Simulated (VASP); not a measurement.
Energy against volume of SrSe (rock salt). All values below come from r2SCAN meta-GGA, VASP's PBE PAW potentials (set 64) (plane waves; VASP 6.6.1). Run with 520 eV cut-off, 7×7×7 Γ-centred mesh, Gaussian smearing of 0.050 eV, potentials Sr_sv Se.

```csv
V (Å³/atom),E (eV/atom)
30.016,-17.07626
30.944,-17.08051
31.872,-17.07695
32.801,-17.06671
```

### Question
Fit these four points and predict the energy of the run at 29.087 Å³/atom.

### Answer
A cubic in V^(−2/3), the third-order Birch-Murnaghan form, passes through the four points with V0 = 30.96 Å³/atom and B0 = 45 GPa, and gives -17.0628 eV/atom there. The run gave -17.0629 eV/atom, -0.0 meV/atom from the fit; all five points give B0 = 45 GPa.

The compound is SrSe in the rock salt structure. It was relaxed first.
